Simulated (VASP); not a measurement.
# KCdCO3F: phonons from a supercell, part 2 of 4

How does the lattice of KCdCO3F vibrate? The start is a cell from a database of measured crystal structures.

VASP 6.6.1; LDA; plane waves and PAW (Cd, K_pv, F, O, C).

So far. Step 2 (Relax the host): The run ended after 16 ionic steps, 0.286 eV below its first step, once forces and stress met EDIFFG = -0.02.

### Step 3. Relax the host again, on a new basis

The volume changed by more than 5 %, so the plane waves of the start no longer fit; a second relaxation removes that error.

The input, INCAR:

```
SYSTEM = KCdCO3F
PREC = Accurate
ENCUT = 520
EDIFF = 1E-06
NELM = 120
ISMEAR = 0
SIGMA = 0.05
LREAL = .FALSE.
ALGO = Normal
GGA = CA
NBANDS = 31
LORBIT = 11
LWAVE = .FALSE.
LCHARG = .FALSE.
KPAR = 4
LASPH = .TRUE.
IBRION = 2
NSW = 30
ISIF = 3
EDIFFG = -0.02
POTIM = 0.4
```

The input, POSCAR:

```
KCdCO3F
1.0
    4.9727533401      0.0000000000      0.0000000000
   -2.4863766701      4.3065307193      0.0000000000
    0.0000000000      0.0000000000      4.3693651595
Cd K F O C
1 1 1 3 1
Direct
    0.6666666667      0.3333333333      0.5000000000
    0.0000000000      0.0000000000      0.0000000000
    0.6666666667      0.3333333333      0.0000000000
    0.6312895127      0.8156447563      0.5000000000
    0.1843552437      0.8156447563      0.5000000000
    0.1843552437      0.3687104873      0.5000000000
    0.3333333333      0.6666666667      0.5000000000
```

The input, KPOINTS:

```
Automatic mesh
0
Gamma
5 5 4
0 0 0
```

PAW data sets: Cd, K_pv, F, O and C (LDA family, release 64).

Launch:

```console
$ mpirun -np 4 vasp_std
```

The log of the run:

```text
[... set-up lines as in an earlier step ...]
 entering main loop
       N       E                     dE             d eps       ncg     rms          rms(c)
DAV:   1     0.413034074597E+03    0.41303E+03   -0.24463E+04   930   0.152E+03
DAV:   2    -0.179768596644E+02   -0.43101E+03   -0.41155E+03  1156   0.396E+02
DAV:   3    -0.488838101532E+02   -0.30907E+02   -0.30734E+02  1112   0.114E+02
DAV:   4    -0.492540579282E+02   -0.37025E+00   -0.36999E+00  1091   0.132E+01
DAV:   5    -0.492599893255E+02   -0.59314E-02   -0.59302E-02  1225   0.159E+00    0.148E+01
DAV:   6    -0.445463959066E+02    0.47136E+01   -0.15518E+01  1162   0.441E+01    0.918E+00
DAV:   7    -0.444717673269E+02    0.74629E-01   -0.19698E+00  1091   0.977E+00    0.586E+00
DAV:   8    -0.443954962014E+02    0.76271E-01   -0.53571E-01  1098   0.495E+00    0.104E+00
DAV:   9    -0.443751004908E+02    0.20396E-01   -0.12844E-01  1154   0.309E+00    0.418E-01
DAV:  10    -0.443749239159E+02    0.17657E-03   -0.14923E-02  1077   0.102E+00    0.129E-01
DAV:  11    -0.443750303197E+02   -0.10640E-03   -0.82917E-04  1070   0.190E-01    0.542E-02
DAV:  12    -0.443751251844E+02   -0.94865E-04   -0.14305E-04  1014   0.924E-02    0.287E-02
DAV:  13    -0.443751453055E+02   -0.20121E-04   -0.22265E-05  1028   0.473E-02    0.599E-03
DAV:  14    -0.443751462811E+02   -0.97563E-06   -0.43509E-06  1103   0.146E-02
   1 F= -.44375146E+02 E0= -.44375146E+02  d E =-.443751E+02
 curvature:   0.00 expect dE= 0.000E+00 dE for cont linesearch  0.000E+00
 trial: gam= 0.00000 g(F)=  0.391E-05 g(S)=  0.195E-04 ort = 0.000E+00 (trialstep = 0.100E+01)
 search vector abs. value=  0.234E-04
 reached required accuracy - stopping structural energy minimisation
```

Wall time 15 s (4 MPI ranks of AMD EPYC 7R43, shared host); peak memory 0.75 GiB.

From OUTCAR (step 3):

```text
  LATTYP: Found a hexagonal cell.
 ALAT       =     4.9727533401
 C/A-ratio  =     0.8786611482

The static configuration has the point symmetry D_3h.

 Found     15 irreducible k-points:

   k-points           NKPTS =     15   k-points in BZ     NKDIM =     15   number of bands    NBANDS=     31

   dimension x,y,z NGX =    40 NGY =   40 NGZ =   32
   dimension x,y,z NGXF=    80 NGYF=   80 NGZF=   64

   ENCUT  =  520.0 eV  38.22 Ry    6.18 a.u.   9.25  9.25  8.12*2*pi/ulx,y,z

   NELECT =      48.0000    total number of electrons

 E-fermi :  -0.3912

 k-point     1 :       0.0000    0.0000    0.0000
  band No.  band energies     occupation
    ...
     20      -2.4780      2.00000
     21      -2.4780      2.00000
     22      -2.2611      2.00000
     23      -2.2611      2.00000
     24      -0.7081      2.00000
     25       1.2481      0.00000
     26       5.0935      0.00000
     27       5.3901      0.00000
     28       8.3117      0.00000
     29       8.3117      0.00000
    ...

 k-point     2 :       0.2000    0.0000    0.0000
  band No.  band energies     occupation
    ...
     20      -2.9996      2.00000
     21      -2.5444      2.00000
     22      -2.2492      2.00000
     23      -2.2278      2.00000
     24      -0.7572      2.00000
     25       1.9805      0.00000
     26       5.0966      0.00000
     27       5.5245      0.00000
     28       8.2258      0.00000
     29       8.5149      0.00000
    ...

  Total        0.0236377      0.0236377      0.0492298     -0.0000000     -0.0000000      0.0000000
  in kB        0.4047372      0.4047372      0.8429382     -0.0000000     -0.0000000      0.0000000
  external PRESSURE =       0.5508042 kB  Pullay stress =       0.0000000 kB

  energy-cutoff  :      520.00
  volume of cell :       93.57
      direct lattice vectors                 reciprocal lattice vectors
     4.972753340  0.000000000  0.000000000     0.201095838  0.116102736  0.000000000
    -2.486376670  4.306530719  0.000000000     0.000000000  0.232205472  0.000000000
     0.000000000  0.000000000  4.369365160     0.000000000  0.000000000  0.228866200

 POSITION                                       TOTAL-FORCE (eV/Angst)
 -----------------------------------------------------------------------------------
      2.48638      1.43551      2.18468         0.000000      0.000000      0.000000
      0.00000      0.00000      0.00000         0.000000      0.000000      0.000000
      2.48638      1.43551      0.00000         0.000000      0.000000      0.000000
      1.11125      3.51260      2.18468         0.005034      0.002906     -0.000000
     -1.11125      3.51260      2.18468        -0.005034      0.002906     -0.000000
      0.00000      1.58786      2.18468         0.000000     -0.005813      0.000000
     -0.00000      2.87102      2.18468         0.000000      0.000000      0.000000
 -----------------------------------------------------------------------------------
    total drift:                               -0.000003      0.000002      0.000000

  FREE ENERGIE OF THE ION-ELECTRON SYSTEM (eV)
  ---------------------------------------------------
  free  energy   TOTEN  =       -44.3751462811 eV

  energy  without entropy=      -44.3751462811  energy(sigma->0) =      -44.37514628

 total charge
# of ion       s       p       d       tot
------------------------------------------
    1        0.277   0.222   9.661  10.161
    2        0.057   6.021   0.085   6.162
    3        1.726   4.320   0.000   6.045
    4        1.565   3.560   0.000   5.124
    5        1.565   3.560   0.000   5.124
    6        1.565   3.560   0.000   5.124
    7        0.857   1.752   0.000   2.609
--------------------------------------------------
tot          7.610  22.994   9.745  40.350

[... 2 parts as in an earlier step ...]

[... 7 further parts left out ...]
```

Little changed from the start: no atom moved by 0.005 Å and no cell edge by 0.1 %.

Numbers from this step:

```yaml
electronic_cycles: 14
free_energy_toten: -44.38 eV
fermi_energy: -0.3912 eV
pressure: 0.05508 GPa
```

The start already met the threshold, so nothing moved.

### Step 4. Tight relaxation

Force constants are second derivatives, so residual forces and stress must first be far smaller than in an ordinary relaxation. Mesh and cutoff differ from the relaxation before, which can move the cell too.

The input, INCAR:

```
SYSTEM = KCdCO3F
PREC = Accurate
ENCUT = 480
EDIFF = 1E-08
NELM = 120
ISMEAR = 0
SIGMA = 0.05
LREAL = .FALSE.
ALGO = Fast
GGA = CA
NBANDS = 31
LORBIT = 11
LWAVE = .FALSE.
LCHARG = .FALSE.
KPAR = 4
LASPH = .TRUE.
IBRION = 1
NSW = 30
ISIF = 3
EDIFFG = -0.002
POTIM = 0.4
```

POSCAR is that of step 3.

The input, KPOINTS:

```
Automatic mesh
0
Gamma
6 6 6
0 0 0
```

Launch:

```console
$ mpirun -np 4 vasp_std
```

The log of the run:

```text
[... set-up lines as in an earlier step ...]
 entering main loop
       N       E                     dE             d eps       ncg     rms          rms(c)
DAV:   1     0.394250275971E+03    0.39425E+03   -0.23554E+04  1736   0.143E+03
DAV:   2    -0.194604084843E+02   -0.41371E+03   -0.39482E+03  2144   0.384E+02
DAV:   3    -0.488927266958E+02   -0.29432E+02   -0.29256E+02  2079   0.110E+02
DAV:   4    -0.492505984383E+02   -0.35787E+00   -0.35754E+00  2016   0.128E+01
DAV:   5    -0.492563938696E+02   -0.57954E-02   -0.57943E-02  2299   0.154E+00    0.148E+01
RMM:   6    -0.445773233415E+02    0.46791E+01   -0.15136E+01  1737   0.198E+01    0.102E+01
RMM:   7    -0.444735132622E+02    0.10381E+00   -0.14139E+00  1754   0.666E+00    0.449E+00
RMM:   8    -0.443830237408E+02    0.90490E-01   -0.23017E-01  1736   0.280E+00    0.265E+00
RMM:   9    -0.443793728487E+02    0.36509E-02   -0.86253E-02  1737   0.199E+00    0.413E-01
RMM:  10    -0.443765613751E+02    0.28115E-02   -0.22577E-02  1767   0.737E-01    0.439E-01
RMM:  11    -0.443770171507E+02   -0.45578E-03   -0.61195E-03  1760   0.456E-01    0.101E-01
RMM:  12    -0.443768514973E+02    0.16565E-03   -0.12604E-03  1749   0.204E-01    0.662E-02
RMM:  13    -0.443768985976E+02   -0.47100E-04   -0.24827E-04  1759   0.916E-02    0.208E-02
RMM:  14    -0.443768989054E+02   -0.30777E-06   -0.67555E-05  1810   0.372E-02    0.578E-03
RMM:  15    -0.443769002296E+02   -0.13242E-05   -0.14428E-05  1788   0.172E-02    0.549E-03
RMM:  16    -0.443769001295E+02    0.10013E-06   -0.21770E-06  1749   0.753E-03    0.272E-03
RMM:  17    -0.443769001375E+02   -0.80736E-08   -0.61090E-07  1643   0.409E-03    0.193E-03
RMM:  18    -0.443769001468E+02   -0.92350E-08   -0.12787E-07  1564   0.180E-03    0.752E-04
RMM:  19    -0.443769001474E+02   -0.63665E-09   -0.22103E-08  1115   0.744E-04
   1 F= -.44376900E+02 E0= -.44376900E+02  d E =-.443769E+02
 BRION: g(F)=  0.168E-04 g(S)=  0.414E-03
 bond charge predicted
       N       E                     dE             d eps       ncg     rms          rms(c)
DAV:   1    -0.443797168216E+02   -0.28167E-02   -0.59115E-02  1967   0.211E+00    0.373E-01
RMM:   2    -0.443773233476E+02    0.23935E-02   -0.74491E-03  1739   0.599E-01    0.123E-01
RMM:   3    -0.443771846383E+02    0.13871E-03   -0.10333E-03  1736   0.191E-01    0.622E-02
RMM:   4    -0.443771457575E+02    0.38881E-04   -0.86933E-05  1737   0.611E-02    0.403E-02
RMM:   5    -0.443771416216E+02    0.41359E-05   -0.22545E-05  1736   0.296E-02    0.168E-02
RMM:   6    -0.443771408858E+02    0.73582E-06   -0.14035E-05  1763   0.226E-02    0.481E-03
RMM:   7    -0.443771402371E+02    0.64869E-06   -0.16360E-06  1742   0.868E-03    0.231E-03
RMM:   8    -0.443771402443E+02   -0.71668E-08   -0.39217E-07  1766   0.418E-03    0.134E-03
RMM:   9    -0.443771402481E+02   -0.38490E-08   -0.11394E-07  1641   0.221E-03    0.610E-04
RMM:  10    -0.443771402457E+02    0.24384E-08   -0.20952E-08  1142   0.862E-04
   2 F= -.44377140E+02 E0= -.44377140E+02  d E =-.240098E-03
[...]
3 F= -.44377077E+02 E0= -.44377077E+02  d E =0.634300E-04
[...]
4 F= -.44377193E+02 E0= -.44377193E+02  d E =-.116018E-03
 BRION: g(F)=  0.147E-05 g(S)=  0.246E-05 retain N=  1 mean eig= 0.42
 eig:   0.418
 bond charge predicted
       N       E                     dE             d eps       ncg     rms          rms(c)
DAV:   1    -0.443771958216E+02   -0.29913E-05   -0.10624E-04  2072   0.728E-02    0.891E-03
RMM:   2    -0.443771944982E+02    0.13234E-05   -0.18482E-06  1750   0.104E-02    0.441E-03
RMM:   3    -0.443771940348E+02    0.46342E-06   -0.51182E-07  1740   0.446E-03    0.149E-03
RMM:   4    -0.443771939804E+02    0.54361E-07   -0.10257E-07  1685   0.217E-03    0.616E-04
RMM:   5    -0.443771939787E+02    0.17621E-08   -0.86710E-09  1056   0.640E-04
   5 F= -.44377194E+02 E0= -.44377194E+02  d E =-.114534E-05
 BRION: g(F)=  0.814E-07 g(S)=  0.739E-06 retain N=  2 mean eig= 1.38
 eig:   0.449  2.316
 reached required accuracy - stopping structural energy minimisation
```

Elapsed: 81 s, on 4 MPI ranks; peak memory 0.83 GiB; 4.9 min of CPU time.

Parts of OUTCAR (step 4):

```text
The static configuration has the point symmetry D_3h.

 Found     28 irreducible k-points:

   k-points           NKPTS =     28   k-points in BZ     NKDIM =     28   number of bands    NBANDS=     31

   dimension x,y,z NGX =    36 NGY =   36 NGZ =   32
   dimension x,y,z NGXF=    72 NGYF=   72 NGZF=   64

   ENCUT  =  480.0 eV  35.28 Ry    5.94 a.u.   8.88  8.88  7.81*2*pi/ulx,y,z

   NELECT =      48.0000    total number of electrons

 E-fermi :  -0.4773

 k-point     1 :       0.0000    0.0000    0.0000
  band No.  band energies     occupation
    ...
     20      -2.4599      2.00000
     21      -2.4599      2.00000
     22      -2.2478      2.00000
     23      -2.2478      2.00000
     24      -0.6910      2.00000
     25       1.2828      0.00000
     26       5.1132      0.00000
     27       5.4157      0.00000
     28       8.3437      0.00000
     29       8.3437      0.00000
    ...

 k-point     2 :       0.1667    0.0000    0.0000
  band No.  band energies     occupation
    ...
     20      -2.8469      2.00000
     21      -2.5053      2.00000
     22      -2.2389      2.00000
     23      -2.2227      2.00000
     24      -0.7288      2.00000
     25       1.8134      0.00000
     26       5.1141      0.00000
     27       5.5247      0.00000
     28       8.2495      0.00000
     29       8.4874      0.00000
    ...

  Total       -0.0069054     -0.0069054      0.0062240      0.0000000      0.0000000     -0.0000000
  in kB       -0.1186402     -0.1186402      0.1069337      0.0000000      0.0000000     -0.0000000
  external PRESSURE =      -0.0434489 kB  Pullay stress =       0.0000000 kB

  energy-cutoff  :      480.00
  volume of cell :       93.25
      direct lattice vectors                 reciprocal lattice vectors
     4.967189751  0.000000000  0.000000000     0.201321079  0.116232779  0.000000000
    -2.483594876  4.301712510  0.000000000    -0.000000000  0.232465558  0.000000000
    -0.000000000 -0.000000000  4.364320261    -0.000000000 -0.000000000  0.229130756

 POSITION                                       TOTAL-FORCE (eV/Angst)
 -----------------------------------------------------------------------------------
      2.48359      1.43390      2.18216        -0.000000     -0.000000      0.000000
      0.00000      0.00000      0.00000        -0.000000     -0.000000      0.000000
      2.48359      1.43390      0.00000        -0.000000     -0.000000      0.000000
      1.11117      3.50934      2.18216        -0.000726     -0.000419      0.000000
     -1.11117      3.50934      2.18216         0.000726     -0.000419      0.000000
      0.00000      1.58474      2.18216        -0.000000      0.000838     -0.000000
     -0.00000      2.86781      2.18216        -0.000000     -0.000000      0.000000
 -----------------------------------------------------------------------------------
    total drift:                                0.000002     -0.000001      0.000000

  FREE ENERGIE OF THE ION-ELECTRON SYSTEM (eV)
  ---------------------------------------------------
  free  energy   TOTEN  =       -44.3771939787 eV

  energy  without entropy=      -44.3771939787  energy(sigma->0) =      -44.37719398

 total charge
# of ion       s       p       d       tot
------------------------------------------
    1        0.278   0.224   9.662  10.164
    2        0.057   6.022   0.086   6.165
    3        1.731   4.322   0.000   6.053
    4        1.569   3.561   0.000   5.129
    5        1.569   3.561   0.000   5.129
    6        1.569   3.561   0.000   5.129
    7        0.858   1.752   0.000   2.610
--------------------------------------------------
tot          7.631  23.002   9.747  40.380

[... 4 parts as in an earlier step ...]

[... 6 further parts left out ...]
```

Step by step:

| step | energy less that of the first step (eV) | largest force (eV/Å) | pressure (GPa) | volume (Å³) |
| --- | --- | --- | --- | --- |
| 1 | 0.0000 | 0.0121 | -0.27 | 93.57 |
| 2 | -0.0002 | 0.0427 | 0.01 | 93.33 |
| 3 | -0.0002 | 0.0675 | -0.19 | 93.33 |
| 4 | -0.0003 | 0.0036 | -0.01 | 93.26 |
| 5 | -0.0003 | 0.0008 | 0.00 | 93.25 |

```csv
"conventional cell, symmetrised",before,after,change
a (Å),4.973,4.967,-0.1 %
b (Å),4.973,4.967,-0.1 %
c (Å),4.369,4.364,-0.1 %
volume (Å³/atom),13.37,13.32,-0.3 %
```

Final coordinates:

```xyz
7
Lattice="4.9672 0.0000 0.0000 -2.4836 4.3017 0.0000 0.0000 0.0000 4.3643" Properties=species:S:1:pos:R:3 pbc="T T T"
Cd    2.4836    1.4339    2.1822
K     0.0000    0.0000    0.0000
F     2.4836    1.4339    0.0000
O     1.1112    3.5093    2.1822
O    -1.1112    3.5093    2.1822
O     0.0000    1.5847    2.1822
C     0.0000    2.8678    2.1822
```

This step gave:

| Quantity | Value |
| --- | --- |
| electronic cycles | 48 |
| Fermi energy | -0.4773 eV |
| pressure | -0.004345 GPa |
| gap on the k-mesh | 1.969 eV |
| least direct gap on the k-mesh | 1.974 eV |

The run ended after 5 ionic steps, 0.000 eV below its first step, once forces and stress met EDIFFG = -0.002.

(Part 2 of 4 ends here.)

[Lines on the potential files, build, host, timing and source positions are cut from VASP's logs without a mark.]

[Logs are printed without paths, hosts, clocks, repeated set-up lines and the standing remarks that a program may print on its own settings, such as how far it seeks lower states.]

[Hosts, paths, dates, database ids (printed as entryN), source tags and the programs' standing remarks are cut or masked in the printed files.]

[Runs that stopped without an error message from VASP are left out.]
